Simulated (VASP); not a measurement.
Level of theory: LDA (Ceperley-Alder, Perdew-Zunger), VASP's LDA PAW potentials (set 64) (plane waves; VASP 6.6.1).

A VASP calculation is set up with these files.

INCAR:
```
ALGO = Normal
EDIFF = 1E-7
ENCUT = 400
ICHARG = 11
ISMEAR = 0
ISPIN = 2
LASPH = .TRUE.
LCHARG = .FALSE.
LMAXMIX = 4
LORBIT = 11
LREAL = .FALSE.
LWAVE = .FALSE.
MAGMOM = 4*0.6 4*-0.0
NELM = 100
PREC = Accurate
SIGMA = 0.05
SYSTEM = MnSi
```

### POSCAR
```
MnSi
4.4232960
  0.9999999600   0.0000000000   0.0000000000
  0.0000000000   0.9999999600   0.0000000000
  0.0000000000   0.0000000000   0.9999999600
Mn Si
4 4
Direct
  0.8623221600   0.6376778400   0.3623221600
  0.3623221600   0.8623221600   0.6376778400
  0.1376778400   0.1376778400   0.1376778400
  0.6376778400   0.3623221600   0.8623221600
  0.1544285830   0.3455714170   0.6544285830
  0.6544285830   0.1544285830   0.3455714170
  0.8455714170   0.8455714170   0.8455714170
  0.3455714170   0.6544285830   0.1544285830
```

File KPOINTS:
```
k-points along high-symmetry lines
12
Line-mode
Reciprocal
  0.000000   0.000000   0.000000 ! GAMMA
  0.000000   0.500000   0.000000 ! X

  0.000000   0.500000   0.000000 ! X
  0.500000   0.500000   0.000000 ! M

  0.500000   0.500000   0.000000 ! M
  0.000000   0.000000   0.000000 ! GAMMA

  0.000000   0.000000   0.000000 ! GAMMA
  0.500000   0.500000   0.500000 ! R

  0.500000   0.500000   0.500000 ! R
  0.000000   0.500000   0.000000 ! X

  0.500000   0.500000   0.500000 ! R
  0.500000   0.500000   0.000000 ! M

  0.500000   0.500000   0.000000 ! M
  0.500000   0.000000   0.000000 ! X_1
```

POTCAR, in this order: Mn_pv Si (LDA.64 set). Program: vasp_std. Read from the step before: CHGCAR.

The resulting files:

OSZICAR:
```
       N       E                     dE             d eps       ncg     rms          rms(c)
DAV:   1     0.696501655314E+03    0.69650E+03   -0.32782E+04 14376   0.170E+03
DAV:   2    -0.147598041155E+02   -0.71126E+03   -0.69206E+03 13897   0.517E+02
DAV:   3    -0.674574229640E+02   -0.52698E+02   -0.50665E+02 16402   0.147E+02
DAV:   4    -0.689649265700E+02   -0.15075E+01   -0.14981E+01 15302   0.245E+01
DAV:   5    -0.689946986990E+02   -0.29772E-01   -0.29755E-01 15730   0.384E+00
DAV:   6    -0.689956963218E+02   -0.99762E-03   -0.99752E-03 16132   0.697E-01
DAV:   7    -0.689957380104E+02   -0.41689E-04   -0.41688E-04 16592   0.140E-01
DAV:   8    -0.689957399675E+02   -0.19571E-05   -0.19563E-05 16392   0.275E-02
DAV:   9    -0.689957400942E+02   -0.12675E-06   -0.12723E-06 14400   0.647E-03
DAV:  10    -0.689957400988E+02   -0.45347E-08   -0.37786E-08  9437   0.111E-03
   1 F= -.68995740E+02 E0= -.68990579E+02  d E =-.103218E-01  mag=     1.9947
```

### OUTCAR
```



 magnetization (x)

# of ion       s       p       d       tot
------------------------------------------
    1        0.000   0.002   0.499   0.501
    2        0.000   0.002   0.499   0.501
    3        0.000   0.002   0.499   0.501
    4        0.000   0.002   0.499   0.501
    5       -0.005  -0.014   0.000  -0.018
    6       -0.005  -0.014   0.000  -0.018
    7       -0.005  -0.014   0.000  -0.018
    8       -0.005  -0.014   0.000  -0.018
--------------------------------------------------
tot         -0.018  -0.045   1.997   1.934
```
(Selected blocks of OUTCAR.)

File OUTCAR:
```
 val. band max:       11.8909209630   @ k =   0.2273   0.2273   0.2273

 cond. band min:      11.8980381381   @ k =   0.0909   0.0909   0.0909



 spin component 1

 k-point     1 :       0.0000    0.0000    0.0000
  band No.  band energies     occupation
      1     -35.7836      1.00000
      2     -35.7836      1.00000
      3     -35.7836      1.00000
      4     -35.7076      1.00000
      5     -35.7076      1.00000
      6     -35.7076      1.00000
      7     -35.6861      1.00000
      8     -35.6861      1.00000
      9     -35.6138      1.00000
     10     -35.6138      1.00000
     11     -35.6138      1.00000
     12     -35.5617      1.00000
     13      -1.3430      1.00000
     14       3.9120      1.00000
     15       3.9120      1.00000
     16       3.9120      1.00000
     17       6.8841      1.00000
     18       6.8841      1.00000
     19       6.8841      1.00000
     20       8.3172      1.00000
     21       8.3172      1.00000
     22       8.3172      1.00000
     23       8.9336      1.00000
     24       9.1128      1.00000
     25       9.1128      1.00000
     26       9.4127      1.00000
     27       9.4127      1.00000
     28       9.4127      1.00000
     29      10.0263      1.00000
     30      10.0263      1.00000
     31      10.0263      1.00000
     32      11.8551      0.84838
     33      11.8551      0.84838
     34      11.8551      0.84838
     35      11.9817      0.00535
     36      11.9817      0.00535
     37      13.0135      0.00000
     38      13.0135      0.00000
     39      13.0135      0.00000
     40      15.4029      0.00000
     41      15.4029      0.00000

 k-point     2 :       0.0000    0.0455    0.0000
  band No.  band energies     occupation
      1     -35.7895      1.00000
      2     -35.7841      1.00000
      3     -35.7771      1.00000
      4     -35.7131      1.00000
      5     -35.7083      1.00000
      6     -35.7015      1.00000
...
```

The density is held fixed in this step, so its total energy and stress have no physical meaning. The occupations and site moments are summed over k-points on lines only, not over a uniform mesh, and are no substitute for those of the self-consistent run. This is a metal: the small distance between the printed band edges comes from the sampling of k-points and is not a gap. The moments were started parallel, and other spin orders were not tried in this run.

The compound is MnSi in the B20 structure. It was relaxed first, which changed the volume by -9 %.
